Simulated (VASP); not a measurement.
These are optB86b-vdW, VASP's PBE PAW potentials (set 64) (plane waves; VASP) values and carry that method's errors.

VASP input:

INCAR:
```
SYSTEM  =  YN
PREC  =  Accurate; ENCUT  =  520; LREAL  =  .False.
LASPH  =  .True.
EDIFF  =  1E-7; NELM  =  100; ALGO  =  Normal
LMAXMIX  =  4
ISMEAR  =  -5
GGA  =  MK; LUSE_VDW  =  .True.; AGGAC  =  0.0
PARAM1  =  0.1234; PARAM2  =  1.0
ISIF  =  2
LWAVE  =  .False.; LCHARG  =  .True.; LORBIT  =  11
NEDOS  =  601
```

File POSCAR:
```
YN
3.4506810
  0.0000000000   0.7071068001   0.7071068001
  0.7071068001   0.0000000000   0.7071068001
  0.7071068001   0.7071068001   0.0000000000
Y N
1 1
direct
  0.0000000000   0.0000000000   0.0000000000
  0.5000000000   0.5000000000   0.5000000000
```

### KPOINTS
```
Automatic mesh
0
Gamma
10 10 10
0 0 0
```

POTCAR, in this order: Y_sv N (PBE.64 set). Program: vasp_std.

What VASP printed:

OUTCAR:
```
 ion  position               nearest neighbor table
   1  0.000  0.000  0.000-   2 2.44   2 2.44   2 2.44   2 2.44   2 2.44   2 2.44
   2  0.500  0.500  0.500-   1 2.44   1 2.44   1 2.44   1 2.44   1 2.44   1 2.44
  LATTYP: Found a face centered cubic cell.
 ALAT       =     4.8800000000
 Subroutine PRICEL returns:
 Original cell was already a primitive cell.
 Subroutine GETGRP returns: Found 48 space group operations
The static configuration has the point symmetry O_h .
The dynamic configuration has the point symmetry O_h .
 Subroutine INISYM returns: Found 48 space group operations
 Subroutine IBZKPT returns following result:
 Found     47 irreducible k-points:

 Following reciprocal coordinates:
            Coordinates               Weight
  0.000000  0.000000  0.000000      1.000000
  0.100000  0.000000  0.000000      8.000000
  0.200000  0.000000  0.000000      8.000000
  0.300000  0.000000  0.000000      8.000000
  0.400000  0.000000  0.000000      8.000000
  0.500000  0.000000  0.000000      4.000000
  0.100000  0.100000  0.000000      6.000000
  0.200000  0.100000  0.000000     24.000000
  0.300000  0.100000  0.000000     24.000000
...
```

File OSZICAR:
```
       N       E                     dE             d eps       ncg     rms          rms(c)
DAV:   1     0.601453054671E+02    0.60145E+02   -0.86899E+03  1136   0.133E+03
DAV:   2    -0.155300175328E+02   -0.75675E+02   -0.70358E+02  1600   0.255E+02
DAV:   3    -0.184782970671E+02   -0.29483E+01   -0.29280E+01  1488   0.453E+01
DAV:   4    -0.185701753618E+02   -0.91878E-01   -0.91825E-01  1484   0.694E+00
DAV:   5    -0.185709887643E+02   -0.81340E-03   -0.81325E-03  1420   0.666E-01    0.318E+01
DAV:   6    -0.150436647877E+02    0.35273E+01   -0.18154E+01  1340   0.308E+01    0.328E+01
DAV:   7    -0.148827693763E+02    0.16090E+00   -0.13609E+00  1412   0.882E+00    0.243E+01
DAV:   8    -0.148752818015E+02    0.74876E-02   -0.30642E-01  1320   0.518E+00    0.877E+00
DAV:   9    -0.148607327283E+02    0.14549E-01   -0.59913E-02  1432   0.194E+00    0.696E-01
DAV:  10    -0.148608605716E+02   -0.12784E-03   -0.75702E-04  1368   0.285E-01    0.590E-01
DAV:  11    -0.148610543028E+02   -0.19373E-03   -0.85168E-04  1300   0.317E-01    0.742E-02
DAV:  12    -0.148610523826E+02    0.19202E-05   -0.83541E-05  1336   0.892E-02    0.135E-01
DAV:  13    -0.148610518090E+02    0.57357E-06   -0.44918E-06  1508   0.204E-02    0.325E-02
DAV:  14    -0.148610515547E+02    0.25435E-06   -0.72236E-07  1380   0.829E-03    0.162E-02
DAV:  15    -0.148610513008E+02    0.25386E-06   -0.52102E-07  1300   0.744E-03    0.183E-03
DAV:  16    -0.148610513292E+02   -0.28386E-07   -0.10941E-08   628   0.123E-03
   1 F= -.14861051E+02 E0= -.14861051E+02  d E =0.000000E+00
```

### OUTCAR
```
------------------------ aborting loop because EDIFF is reached ----------------------------------------
  FORCE on cell =-STRESS in cart. coord.  units (eV):
  Direction    XX          YY          ZZ          XY          YZ          ZX
  --------------------------------------------------------------------------------------
  Total       -0.0113672     -0.0113672     -0.0113672      0.0000000      0.0000000      0.0000000
  in kB       -0.6268519     -0.6268519     -0.6268519      0.0000000      0.0000000      0.0000000
  external PRESSURE =      -0.6268519 kB  Pullay stress =       0.0000000 kB
  volume of cell :       29.05
      direct lattice vectors                 reciprocal lattice vectors
     0.000000000  2.440000000  2.440000000    -0.204918033  0.204918033  0.204918033
     2.440000000  0.000000000  2.440000000     0.204918033 -0.204918033  0.204918033
     2.440000000  2.440000000  0.000000000     0.204918033  0.204918033 -0.204918033
 POSITION                                       TOTAL-FORCE (eV/Angst)
 -----------------------------------------------------------------------------------
      0.00000      0.00000      0.00000        -0.000000     -0.000000     -0.000000
      2.44000      2.44000      2.44000         0.000000      0.000000      0.000000
 -----------------------------------------------------------------------------------
    total drift:                                0.000000      0.000000      0.000000
  FREE ENERGIE OF THE ION-ELECTRON SYSTEM (eV)
  ---------------------------------------------------
  free  energy   TOTEN  =       -14.8610513292 eV

  energy  without entropy=      -14.8610513292  energy(sigma->0) =      -14.86105133

 total charge

# of ion       s       p       d       f       tot
--------------------------------------------------
    1        2.193   6.544   1.073   0.095   9.905
    2        1.241   2.421   0.000   0.000   3.662
--------------------------------------------------
tot          3.434   8.965   1.073   0.095  13.567
```
(Selected blocks of OUTCAR.)

The compound is YN in the rock salt structure. The cell was not relaxed at this level.
